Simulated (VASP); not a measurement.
All values below come from PBE GGA, VASP's PBE PAW potentials (set 64) (plane waves; VASP).

A VASP calculation is set up with these files.

**INCAR**
```
! general
SYSTEM =EuO
PREC   =Accurate
ENCUT  =400
LREAL  =.FALSE.
LASPH  =.TRUE.

! electronic loop
EDIFF  =1E-6
NELM   =100
ALGO   =Normal
LMAXMIX=6

! smearing
ISMEAR =-1
SIGMA  =0.136

! functional
GGA    =PE

! spin
ISPIN  =2

! ions
ISIF   =2

! output
LWAVE  =.FALSE.
LCHARG =.FALSE.
LORBIT =11
```

### KPOINTS
```
kpoints
0
Gamma
9 9 9
```

File POSCAR:
```
EuO
1
    0.0000000000     2.5213690000     2.5213690000
    2.5213690000     0.0000000000     2.5213690000
    2.5213690000     2.5213690000     0.0000000000
Eu O
1 1
Direct
  0.0000000000   0.0000000000   0.0000000000
  0.5000000000   0.5000000000   0.5000000000
```

POTCAR, in this order: Eu O (PBE.64 set). Program: vasp_std. The INCAR's line for the spin-polarised start is left out here.

What VASP printed:

**OSZICAR**
```
       N       E                     dE             d eps       ncg     rms          rms(c)
DAV:   1     0.131137793200E+03    0.13114E+03   -0.79988E+03  3364   0.422E+03
DAV:   2    -0.195931687107E+01   -0.13310E+03   -0.11820E+03  3370   0.336E+02
DAV:   3    -0.188729586210E+02   -0.16914E+02   -0.16461E+02  3676   0.121E+02
DAV:   4    -0.210095027284E+02   -0.21365E+01   -0.21100E+01  5212   0.291E+01
DAV:   5    -0.210705237874E+02   -0.61021E-01   -0.60598E-01  4709   0.607E+00    0.301E+01
DAV:   6    -0.232763893347E+02   -0.22059E+01   -0.16605E+01  4024   0.728E+01    0.408E+01
DAV:   7    -0.220639108472E+02    0.12125E+01   -0.32449E+00  4254   0.496E+01    0.210E+01
DAV:   8    -0.221039153432E+02   -0.40004E-01   -0.10436E+00  4635   0.174E+01    0.121E+01
DAV:   9    -0.220967115193E+02    0.72038E-02   -0.45923E-01  3819   0.125E+01    0.795E+00
DAV:  10    -0.220896477802E+02    0.70637E-02   -0.20054E-01  3423   0.846E+00    0.323E+00
DAV:  11    -0.220849560232E+02    0.46918E-02   -0.20215E-02  4991   0.179E+00    0.121E+00
DAV:  12    -0.220841653774E+02    0.79065E-03   -0.29025E-03  4466   0.559E-01    0.101E+00
DAV:  13    -0.220841989375E+02   -0.33560E-04   -0.25847E-04  4592   0.166E-01    0.839E-01
DAV:  14    -0.220842145730E+02   -0.15636E-04   -0.26940E-05  4440   0.571E-02    0.723E-01
DAV:  15    -0.220842396645E+02   -0.25092E-04   -0.43203E-05  4239   0.862E-02    0.232E-01
DAV:  16    -0.220842360756E+02    0.35889E-05   -0.21628E-05  4617   0.712E-02    0.129E-01
DAV:  17    -0.220842350179E+02    0.10577E-05   -0.25559E-06  3162   0.233E-02    0.788E-02
DAV:  18    -0.220842335463E+02    0.14716E-05   -0.57453E-06  3179   0.410E-02    0.106E-02
DAV:  19    -0.220842336524E+02   -0.10614E-06   -0.15680E-06  2245   0.159E-02
   1 F= -.22084234E+02 E0= -.22032287E+02  d E =-.103892E+00  mag=     6.8866
```

File OUTCAR:
```
------------------------ aborting loop because EDIFF is reached ----------------------------------------
  FORCE on cell =-STRESS in cart. coord.  units (eV):
  Direction    XX          YY          ZZ          XY          YZ          ZX
  --------------------------------------------------------------------------------------
  Total       -0.6159006     -0.6159006     -0.6159006     -0.0000000     -0.0000000      0.0000000
  in kB      -30.7809493    -30.7809493    -30.7809493     -0.0000000     -0.0000000      0.0000000
  external PRESSURE =     -30.7809493 kB  Pullay stress =       0.0000000 kB
  volume of cell :       32.06
      direct lattice vectors                 reciprocal lattice vectors
     0.000000000  2.521369000  2.521369000    -0.198304968  0.198304968  0.198304968
     2.521369000  0.000000000  2.521369000     0.198304968 -0.198304968  0.198304968
     2.521369000  2.521369000  0.000000000     0.198304968  0.198304968 -0.198304968
  FREE ENERGIE OF THE ION-ELECTRON SYSTEM (eV)
  ---------------------------------------------------
  free  energy   TOTEN  =       -22.0842336524 eV

  energy  without entropy=      -21.9803411626  energy(sigma->0) =      -22.03228741

 total charge

# of ion       s       p       d       f       tot
--------------------------------------------------
    1        2.033   5.758   0.449   6.579  14.820
    2        1.582   3.427   0.000   0.000   5.009
--------------------------------------------------
tot          3.615   9.186   0.449   6.579  19.828

 magnetization (x)

# of ion       s       p       d       f       tot
--------------------------------------------------
    1       -0.012  -0.104   0.140   6.517   6.540
    2       -0.004  -0.085   0.000   0.000  -0.089
--------------------------------------------------
tot         -0.017  -0.189   0.140   6.517   6.451
```
(Selected blocks of OUTCAR.)

At this cut-off the stress carries a Pulay error, which pulls relaxed volumes low. The run has a spin-polarised start. Other spin orders were not tried in this run. Plain PBE, with no U on the Eu 4f shell, gives a metal here, whereas real EuO is a ferromagnetic semiconductor.

The structure comes from a computed database's EuO entry; how it stands against other phases isn't given here. The cell was not relaxed at this level, and its lattice was scaled by 0.98, which puts the volume 5.9 % below the database entry's.
